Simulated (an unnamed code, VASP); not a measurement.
# Ag: VASP beside the unnamed code

Wanted: the spread between two codes on one cell, functional and k mesh. The structure shown is the end of the unnamed-code relaxation below.

Main program and level: unnamed code; plane waves, with VASP 6.6.1 beside it; PBEsol.

### Step 1. Set-up

Symmetry: I4/mmm, No. 139, tetragonal system. The conventional cell has a = 2.830 Å, b = 2.830 Å, c = 4.176 Å, α = 90.00°, β = 90.00°, γ = 90.00°. Ag has 12 Ag at 2.83 to 2.89 Å nearest.

### Step 2. The unnamed code: relaxation, PBEsol

The unnamed code runs on its PAW soft_1 files.

This run makes the geometry at which the two programs are then compared.

input.yaml

```yaml
crystal:
  lattice:
    - [2.8454687175, 0.0, 0.0]
    - [0.0, 2.8454687175, 0.0]
    - [0.0, 0.0, 4.1761453]
  atoms:
    - { symbol: Ag, position: [0.0, 0.0, 0.0] }
    - { symbol: Ag, position: [0.5, 0.5, 0.5] }
kpoints:
  mp_grid: { grid: [15, 15, 11] }
scf:
  occupations: { method: fermi_dirac, width: 0.05 }
hamiltonian:
  xc: pbesol
  pseudopotentials: { kind: paw, paw: { folder: soft_1 }, xc_functional: pbe }
basis:
  ecutwfc: 600
output:
  forces: true
  stress: true
  write_density: true
  write_potential: true
  elf: true
  volumetric_format: npy
relax:
  f_tol: 0.005
  max_steps: 70
  cell: { stress_tol: 0.02, p_target: 0, fix: [c, alpha, beta, gamma] }
```

Run with:

```
$ dft run input.yaml --threads 4 --pin off --max-ram 10240MiB --backend cpu --events-out ev --progress --plain --runs-dir out
```

Numbers of over 12 decimals in the logs are rounded to 6 here.

Log:

```text
Engine: dft, x86_64-unknown-linux-gnu
Pseudopotentials: kind: paw
Pseudopotential: Ag, paw, valence charge 19, recommended cutoff 420 eV (normal), soft_1/Ag.paw
Functional definition: PBEsol
  exchange = pbesol_x
  correlation = pbesol_c
Crystal: 2 atoms, lattice volume = 33.813 Å³
Basis set: ecut = 600 eV, 1109 PW (Γ), exchange–correlation on 48×48×72 points (8 copies of the dense FFT grid, shifted against one another)
Bands: 23, of which v1, the nominal top of the filled ones, is band 19 counted from 1 (18 counted from 0)
Symmetry: 32 space group operations
Space group: I4/mmm (ITA 139), of the structure as read, at distance tolerance 3.2e-5 Å
k-points: 216 of 2475
Non-local potential: Ag, projectors of the file, l = 0: 3, l = 1: 2, l = 2: 2, l = 3: 1
PAW form: soft (Blöchl's): semilocal exchange-correlation on the pseudo side does not see the compensation charge
PAW frozen core: Ag, regenerated for the run's functional, and the local potential with it (the file was generated under x = pbe(κ = 0.804, μ = 0.219515), c = pbe(β = 0.066725))
PAW one-centre angular grid: Ag, 590 points (default); XC on 64 Gauss nodes
Initial density: superposition of atomic densities (chi_scale 0.1, normalization cell)
Initial wavefunctions: pseudopotential atomic-orbital guess
Functional: x = pbesol(κ = 0.804, μ = 0.123457), c = pbesol(β = 0.046)
SCF iter   1: F=—  HF=-15045.289151 eV  |F-HF|=—  |Δ(HF+E_count)|=         —  Δρ=8.33e-2  dr2=2.48e0  ethr=3.10e-3  ⟨swp⟩=4.6  Hψ=18534  notcnv=0
preconditioner: auto → Kerker (q_TF=auto, 2.782 Å⁻¹)  [metal: Δε(μ)=0.014 eV  Ē_g=10.702 eV  σ=0.050 eV  W_gap=0.07  n_scr=14 (ndim 8)  ℏωp=30.0 eV  f_vac=0.000  D(μ)=0.62/eV (n_scr^D=2)]
SCF iter   2: F=—  HF=-15044.687903 eV  |F-HF|=—  |Δ(HF+E_count)|=   6.01e-1  Δρ=2.73e-2  dr2=2.69e-1  ethr=3.10e-3  ⟨swp⟩=2.4  Hψ=9998  notcnv=0  defer=13
SCF iter   3: F=—  HF=-15044.612139 eV  |F-HF|=—  |Δ(HF+E_count)|=   7.58e-2  Δρ=1.08e-2  dr2=3.13e-2  ethr=7.07e-4  ⟨swp⟩=2.4  Hψ=7707  notcnv=0  defer=13
SCF iter   4: F=—  HF=-15044.608646 eV  |F-HF|=—  |Δ(HF+E_count)|=   3.49e-3  Δρ=2.56e-3  dr2=1.10e-3  ethr=8.23e-5  ⟨swp⟩=2.2  Hψ=8536  notcnv=0  defer=13
SCF iter   5: F=—  HF=-15044.608810 eV  |F-HF|=—  |Δ(HF+E_count)|=   1.64e-4  Δρ=3.69e-4  dr2=4.54e-5  ethr=2.89e-6  ⟨swp⟩=2.5  Hψ=9434  notcnv=0  defer=13
SCF iter   6: F=—  HF=-15044.608826 eV  |F-HF|=—  |Δ(HF+E_count)|=   1.61e-5  Δρ=7.28e-5  dr2=1.58e-6  ethr=1.20e-7  ⟨swp⟩=2.0  Hψ=7155  notcnv=0  defer=13
SCF iter   7: F=—  HF=-15044.608826 eV  |F-HF|=—  |Δ(HF+E_count)|=   1.18e-7  Δρ=2.37e-5  dr2=1.62e-7  ethr=2.63e-10  ⟨swp⟩=7.1  Hψ=26635  notcnv=0
SCF iter   8: F=-15044.608826 eV  HF=-15044.608826 eV  |F-HF|=3.31e-10  |Δ(HF+E_count)|=   8.67e-9  Δρ=3.00e-6  dr2=2.18e-9  ethr=2.63e-10  ⟨swp⟩=6.3  Hψ=25106  notcnv=0
SCF 1 converged in 8 iterations: F = -15044.608826 eV  dr2 = 2.18e-9
  greatest PAW one-centre occupation: 1.001 electrons in one spin orbital (limit 2), on the Ag atom at site 1 (counted from 0), in its partial waves of l = 0
relax step   1: F+E_penalty+E_count = -15044.60882590 eV  Δ(F+E_penalty+E_count) = +0.000e0 eV  max|allowed force component| = 6.212e-30 eV/Å  Δτ_max = 0.0000 Å  P = -1.710 GPa  Ω = 33.813 Å³  fix = [c, alpha, beta, gamma]  reactions: c -2.277 GPa  (8 SCF iters, dr2 threshold 1.00e-7 eV, accepted)
[...]
relax step   2: F+E_penalty+E_count = -15044.60976589 eV  Δ(F+E_penalty+E_count) = -9.400e-4 eV  max|allowed force component| = 1.440e-29 eV/Å  Δτ_max = 0.0000 Å  P = +0.483 GPa  Ω = 33.188 Å³  energy of the carried Pulay correction = +3.811e-5 eV  fix = [c, alpha, beta, gamma]  reactions: c -0.599 GPa  (5 SCF iters, dr2 threshold 2.00e-7 eV, accepted)
[...]
relax step   3: F+E_penalty+E_count = -15044.61054053 eV  Δ(F+E_penalty+E_count) = -7.746e-4 eV  max|allowed force component| = 1.252e-29 eV/Å  Δτ_max = 0.0000 Å  P = -0.462 GPa  Ω = 33.447 Å³  energy of the carried Pulay correction = +2.220e-5 eV  fix = [c, alpha, beta, gamma]  reactions: c -1.314 GPa  (4 SCF iters, dr2 threshold 2.00e-7 eV, accepted)
[...]
relax step   4: F+E_penalty+E_count = -15044.61054211 eV  Δ(F+E_penalty+E_count) = -1.574e-6 eV  max|allowed force component| = 4.773e-29 eV/Å  Δτ_max = 0.0000 Å  P = -0.430 GPa  Ω = 33.438 Å³  energy of the carried Pulay correction = +2.275e-5 eV  fix = [c, alpha, beta, gamma]  reactions: c -1.289 GPa  (4 SCF iters, dr2 threshold 3.18e-9 eV, accepted)
[...]
relax step   5: F+E_penalty+E_count = -15044.61051833 eV  Δ(F+E_penalty+E_count) = +2.378e-5 eV  max|allowed force component| = 3.057e-30 eV/Å  Δτ_max = 0.0000 Å  P = -0.430 GPa  Ω = 33.438 Å³  fix = [c, alpha, beta, gamma]  reactions: c -1.289 GPa  stress off target by 1.27e-4 GPa on what of the cell is left free  SCF on the basis re-selected at this cell (its energy is not comparable with the rows above)  (5 SCF iters)
basis re-selected at this cell: Δ(F+E_penalty+E_count) = +2.378e-5 eV, ΔP = +0.000 GPa vs the last step (what re-selecting the basis moved, of the pressure what is left beyond the Pulay correction that the steps carried, after the strain that the cell walked since its last selection, with what the two solves' SCF thresholds leave and, on support functions, any second-order correction that the steps lacked; it is no m [...]
SCF converged after 5 iterations
Free energy (F): -15044.610518 eV
Harris-Foulkes:  -15044.610518 eV  (|F-HF|=7.28e-12)
Internal energy: -15044.606311 eV  (E = F + TS)
E sigma→0 (E₀):  -15044.608415 eV
Entropy (-TS):   -0.004208 eV (-2.104 meV/atom)
Fermi energy:    17.563126 eV
--- Per-component energies (eV) ---
  E_band       = -463.196511
  E_kinetic    = 935.236552
  E_local      = -4106.585916  (includes V_loc(G=0)·N_el)
  E_nonlocal   = 69.021328
  E_hartree    = 2020.123024
  E_xc         = -316.318703
  E_vxc        = -402.050525  (∫ρ·V_xc dr)
  E_paw        = -7775.282610  (= ΣΔE_a)
  E_vpaw       = -999.064140  (= ΣTr[D̂ρ^β])
  E_aug_tail   = 0.000144  (compensation charges beyond the density's cutoff)
  E_ewald      = -5871.445611
  E_core_change = 0.645480  (= ΣΔE_core)
  E_smearing   = -0.004208  (= −TS)
  E_closure    = -0.000000  (closes the sum)
  Σ components = -15044.610518   (vs F -15044.610518, Δ=0.00e0)
--- Forces (eV/Å), atoms counted from 1 ---
  atom   1  Ag    -0.00000000    -0.00000000    -0.00000000
  atom   2  Ag    -0.00000000    -0.00000000    -0.00000000
  max |Σ_I F_I| component: 5.70e-29 eV/Å
--- Stress (GPa, compression-positive) ---
        0.000127      -0.000000      -0.000000
       -0.000000       0.000127      -0.000000
       -0.000000      -0.000000      -1.289105
  P = ⅓ Tr σ = -0.4296 GPa (-4.296 kbar)
--- Band table (eV; the first three rows and the last of 216) ---
  k-point 0: bands = [... 15 lower, 13.9034, 14.5729, 14.7911, 14.7911, 18.5313, 23.6695, 28.6929, 28.6929]
  k-point 1: bands = [... 15 lower, 13.9164, 14.5587, 14.7372, 14.7372, 18.0149, 24.3139, 28.8406, 28.8406]
  k-point 2: bands = [... 15 lower, 13.9542, 14.5172, 14.5843, 14.5843, 16.9136, 25.7979, 29.2726, 29.2726]
  k-point 215: bands = [... 15 lower, 13.7846, 14.8794, 14.8809, 22.3588, 23.0264, 23.2932, 24.1096, 25.1185]
--- Relaxed structure (4 steps of the walk, 4 accepted, 1 SCFs on fresh bases) ---
  F+E_penalty+E_count = -15044.61051833 eV   max|allowed force component| = 3.057e-30 eV/Å   (the final SCF, on the basis selected at the relaxed cell)
  cell:  # Å, volume = 33.4383 Å³
    - [2.829660, 0, 0.0]
    - [0, 2.829660, 0.0]
    - [0.0, 0.0, 4.1761453]
  atoms:
    - { symbol: Ag, position: [0.0, 0.0, 0.0] }
    - { symbol: Ag, position: [0.500000, 0.500000, 0.5] }
```

The job ended after 11 s (4 threads of Intel Xeon Platinum 8488C (Sapphire Rapids), shared host; peak memory 0.53 GiB).

### Step 3. VASP: single point, PBEsol

The same cell, functional, mesh and smearing now go to VASP, with its own data sets.

Lines of VASP's logs that name or quote its potential files are left out.

INCAR

```
PREC = Accurate ; ENCUT = 520
EDIFF = 1E-7 ; ISMEAR = -1
SIGMA = 0.05 ; LREAL = F
LASPH = T ; NELM = 80
ALGO = Normal ; ISIF = 2
LWAVE = F ; LCHARG = F
GGA = PS ; NBANDS = 18
```

POSCAR

```
Ag
1.0
    2.8296604666      0.0000000000      0.0000000000
    0.0000000000      2.8296604666      0.0000000000
    0.0000000000      0.0000000000      4.1761453000
Ag
2
Direct
    0.0000000000      0.0000000000      0.0000000000
    0.5000000000      0.5000000000      0.5000000000
```

KPOINTS

```
Automatic mesh
0
Gamma
  15 15 11
```

PAW data sets: Ag (PBE family, release 64).

Run with:

```
$ mpirun -np 1 vasp_std > vasp.out
```

Log:

```text
[banner, memory and clock lines left out]
POSCAR found type information on POSCAR Ag
 POSCAR found :  1 types and       2 ions
|                                                                             |
|                                                                             |
|     You enforced a specific xc type in the INCAR file but a different       |
|     [... a line on the potential file left out ...]
|     I HOPE YOU KNOW WHAT YOU ARE DOING!                                     |
|                                                                             |

 LDA part: xc-table for (Slater+PW92), standard interpolation
 POSCAR, INCAR and KPOINTS ok, starting setup
 FFT: planning ... GRIDC
 FFT: planning ... GRID_SOFT
 FFT: planning ... GRID
 WAVECAR not read
 entering main loop
N       E                     dE             d eps       ncg     rms          rms(c)
DAV:   1     0.127198013804E+03    0.12720E+03   -0.11474E+04  7832   0.120E+03
DAV:   2    -0.516223229066E+01   -0.13236E+03   -0.12573E+03  8094   0.271E+02
DAV:   3    -0.732630836175E+01   -0.21641E+01   -0.21569E+01  8898   0.392E+01
DAV:   4    -0.733390684325E+01   -0.75985E-02   -0.75978E-02  8596   0.229E+00
DAV:   5    -0.733397574858E+01   -0.68905E-04   -0.68906E-04  8502   0.226E-01    0.826E+00
DAV:   6    -0.664617250013E+01    0.68780E+00   -0.16369E+00  8126   0.139E+01    0.490E+00
DAV:   7    -0.662471105540E+01    0.21461E-01   -0.20009E-02  8508   0.135E+00    0.275E+00
DAV:   8    -0.661655609516E+01    0.81550E-02   -0.12026E-03  8098   0.288E-01    0.162E-01
DAV:   9    -0.661656691095E+01   -0.10816E-04   -0.19949E-05  8808   0.350E-02    0.189E-02
DAV:  10    -0.661657387168E+01   -0.69607E-05   -0.34104E-06  8504   0.180E-02    0.102E-02
DAV:  11    -0.661657329005E+01    0.58163E-06   -0.77895E-08  6278   0.226E-03    0.571E-04
DAV:  12    -0.661657325204E+01    0.38011E-07   -0.11141E-08  4280   0.844E-04
   1 F= -.66165733E+01 E0= -.66144618E+01  d E =-.422282E-02
```

Hardware: 1 MPI rank of an x86-64 processor (model not recorded), shared host.

OUTCAR, selected parts (step 3):

```text
 ion  position               nearest neighbor table
   1  0.000  0.000  0.000-   2 2.89   2 2.89   2 2.89   2 2.89   2 2.89   2 2.89   2 2.89   2 2.89

   2  0.500  0.500  0.500-   1 2.89   1 2.89   1 2.89   1 2.89   1 2.89   1 2.89   1 2.89   1 2.89

   2 primitive cells build up your supercell.

   2 primitive cells build up your supercell.

----------------------------------------------------------------------------------------

  volume of cell :      16.7192

  direct lattice vectors                    reciprocal lattice vectors
     1.414830233 -1.414830233 -2.088072650     0.353399290  0.000000000 -0.239455270
    -1.414830233  1.414830233 -2.088072650     0.000000000  0.353399290 -0.239455270
     1.414830233  1.414830233  2.088072650     0.353399290  0.353399290  0.000000000

 Following reciprocal coordinates:
            Coordinates               Weight
  0.000000  0.000000  0.000000      1.000000
  0.066667  0.000000  0.000000      4.000000
  0.133333  0.000000  0.000000      4.000000
  0.200000  0.000000  0.000000      4.000000
  0.266667  0.000000  0.000000      4.000000
  0.333333  0.000000  0.000000      4.000000
  0.400000  0.000000  0.000000      4.000000
  0.466667  0.000000  0.000000      4.000000
  0.066667  0.066667  0.000000      4.000000
  0.133333  0.066667  0.000000      8.000000
  0.200000  0.066667  0.000000      8.000000
  0.266667  0.066667  0.000000      8.000000
  0.333333  0.066667  0.000000      8.000000
  0.400000  0.066667  0.000000      8.000000
  0.466667  0.066667  0.000000      8.000000
[...]
13      14.1144      0.00000
     14      15.5112      0.00000
     15      21.0313      0.00000
     16      21.4297      0.00000
     17      22.1866      0.00000
     18      27.0541      0.00000

 k-point    14 :       0.4000    0.0667    0.0000
  band No.  band energies     occupation
      1       2.8973      2.00000
      2       2.8994      2.00000
      3       3.1243      2.00000
      4       3.4079      2.00000
      5       3.4986      2.00000
      6       3.6662      2.00000
      7       4.5356      2.00000
      8       4.5513      2.00000
      9       4.5972      2.00000
     10       5.1776      2.00000
     11       6.4353      2.00000
     12      10.4212      0.00000
     13      15.4630      0.00000
     14      16.1037      0.00000
     15      19.4778      0.00000
     16      19.9011      0.00000
     17      23.2212      0.00000
     18      26.2182      0.00000

 k-point    15 :       0.4667    0.0667    0.0000
  band No.  band energies     occupation
      1       3.0731      2.00000
      2       3.1132      2.00000
      3       3.1287      2.00000
      4       3.2203      2.00000
      5       3.5507      2.00000
      6       3.5650      2.00000
      7       4.5431      2.00000
      8       4.5561      2.00000
      9       4.7627      2.00000
     10       4.9747      2.00000
     11       7.5548      2.00000
     12       8.8999      0.00270
     13      16.8889      0.00000
     14      16.9667      0.00000
     15      18.1031      0.00000
     16      18.3753      0.00000
     17      24.2238      0.00000
     18      25.1973      0.00000

 k-point    16 :       0.1333    0.1333    0.0000
  band No.  band energies     occupation
      1       1.2757      2.00000
      2       2.3367      2.00000
      3       2.4668      2.00000
      4       3.4584      2.00000
      5       3.7825      2.00000
      6       4.0066      2.00000
      7       4.5208      2.00000
      8       4.6179      2.00000
      9       4.8293      2.00000
     10       5.1726      2.00000
     11       5.7575      2.00000
     12      11.3503      0.00000
     13      14.7992      0.00000
     14      17.8060      0.00000
     15      18.1169      0.00000
     16      24.7980      0.00000
     17      26.2596      0.00000
     18      26.3606      0.00000

 [... further k-points ...]

------------------------ aborting loop because EDIFF is reached ----------------------------------------

  FORCE on cell =-STRESS in cart. coord.  units (eV):
  Direction    XX          YY          ZZ          XY          YZ          ZX
  --------------------------------------------------------------------------------------
  augment   183.67233   183.67233   183.83733     0.00000    -0.00000    -0.00000
  -------------------------------------------------------------------------------------
  Total       -0.0485523     -0.0485523     -0.3117180      0.0000000      0.0000000      0.0000000
  in kB       -2.3263534     -2.3263534    -14.9357908      0.0000000      0.0000000      0.0000000
  external PRESSURE =      -6.5294992 kB  Pullay stress =       0.0000000 kB

 VOLUME and BASIS-vectors are now :
 -----------------------------------------------------------------------------
  energy-cutoff  :      520.00
  volume of cell :       33.44
      direct lattice vectors                 reciprocal lattice vectors
     2.829660467  0.000000000  0.000000000     0.353399290  0.000000000  0.000000000
     0.000000000  2.829660467  0.000000000     0.000000000  0.353399290  0.000000000
     0.000000000  0.000000000  4.176145300     0.000000000  0.000000000  0.239455270

 POSITION                                       TOTAL-FORCE (eV/Angst)
 -----------------------------------------------------------------------------------
      0.00000      0.00000      0.00000        -0.000000     -0.000000     -0.000000
      1.41483      1.41483      2.08807         0.000000      0.000000      0.000000
 -----------------------------------------------------------------------------------
    total drift:                                0.000000      0.000000     -0.000000

  FREE ENERGIE OF THE ION-ELECTRON SYSTEM (eV)
  ---------------------------------------------------
  free  energy   TOTEN  =        -6.6165732520 eV

  energy  without entropy=       -6.6123504330  energy(sigma->0) =       -6.61446184

[... 8 further parts left out ...]
```

The run ends at a pressure of -0.65 GPa.

### Step 4. Side by side

Known differences besides the potentials themselves: the data sets hold 38 valence electrons in the unnamed code (on its PAW soft_1 files) and 22 in VASP; the cutoff is 600 eV in the unnamed code and 520 eV in VASP; the unnamed code makes its cores anew for this functional, VASP keeps those of its PBE data sets; the unnamed code's pressure holds a Pulay correction, VASP's none. Total energies have different zeros and are not compared.

The two programs side by side:

```tsv
quantity	unnamed code	VASP	difference
pressure (GPa)	-0.43	-0.65	+0.22
```

### Step 5. Results

* difference in pressure (single point, PBEsol): 0.22 GPa

What this shows: The difference in pressure is 0.22 GPa (single point, PBEsol), within the 1 GPa picked in this series as the mark of a large difference. The data sets hold unlike numbers of valence electrons (38 in the unnamed code and 22 in VASP), so part of the differences may come from the potentials. How closely two codes agree says nothing of how well the functional describes the real material.

[Lines on the potential files, build, host, timing and source positions are cut from VASP's logs without a mark.]

[Logs are printed without paths, hosts, clocks, repeated set-up lines and the standing remarks that a program may print on its own settings, such as how far it seeks lower states.]

[Hosts, paths, dates, database ids (printed as entryN), source tags and the programs' standing remarks are cut or masked in the printed files.]

[VASP runs that did not converge can be left out without a line of their own.]
